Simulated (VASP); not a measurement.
Input:

```xyz
3
Lattice="1.5707 -2.7205 0.0000 1.5707 2.7205 0.0000 0.0000 0.0000 3.4914" Properties=species:S:1:pos:R:3 pbc="T T T"
Hf     1.5707     2.7205     0.0000
B      1.5707     0.9068     1.7457
B      1.5707    -0.9068     1.7457
```

Computed with PBE GGA, VASP's PBE PAW potentials (set 64) (plane waves; VASP). Run with 600 eV cut-off, 10×10×8 Γ-centred mesh, first-order Methfessel-Paxton smearing of 0.10 eV, potentials Hf_pv B.

Each row applies one change to this cell, which was relaxed at other settings and keeps the small stress of the first row; at a fixed cut-off the stress holds a Pulay part, so it need not integrate to ΔE exactly. Stress is in GPa, positive when the cell is compressed.

| change | ΔE (meV/atom) | σxx | σyy | σzz | largest shear component, with its sign (GPa) | largest force (eV/Å) |
|---|---|---|---|---|---|---|
| none | 0.0 | 0.00 | 0.00 | -0.06 | 0.00 | 0.000 |
| isotropic strain of +1.5 % | 15.1 | -10.80 | -10.80 | -9.58 | 0.00 | 0.000 |
| uniaxial strain of -4.0 % along y | 32.6 | 2.89 | 27.40 | 5.60 | 0.00 | 0.043 |
| biaxial strain of +1.0 % in the xz plane | ? | ? | ? | ? | ? | ? |
| biaxial strain of -4.0 % in the xy plane | ? | ? | ? | ? | ? | ? |
| atom 1 (Hf) moved by -0.025 Å along x | 1.4 | 0.04 | 0.02 | 0.03 | 0.00 | 0.340 |
| atom 2 (B) moved by -0.025 Å along z | 1.0 | 0.04 | 0.04 | -0.02 | 0.00 | 0.236 |

### Question
Some entries are withheld; supply them.

### Answer

- biaxial strain of -4.0 % in the xy plane, ΔE (meV/atom): 73.0
- biaxial strain of -4.0 % in the xy plane, σxx: 31.84
- biaxial strain of -4.0 % in the xy plane, σyy: 31.84
- biaxial strain of -4.0 % in the xy plane, σzz: 11.93
- biaxial strain of -4.0 % in the xy plane, largest shear component, with its sign (GPa): 0.00
- biaxial strain of -4.0 % in the xy plane, largest force (eV/Å): 0.000
- biaxial strain of +1.0 % in the xz plane, ΔE (meV/atom): 3.8
- biaxial strain of +1.0 % in the xz plane, σxx: -6.80
- biaxial strain of +1.0 % in the xz plane, σyy: -1.88
- biaxial strain of +1.0 % in the xz plane, σzz: -5.58
- biaxial strain of +1.0 % in the xz plane, largest shear component, with its sign (GPa): 0.00
- biaxial strain of +1.0 % in the xz plane, largest force (eV/Å): 0.002

Shear strains are left out of the table.

The compound is HfB2 in the AlB2 type structure.
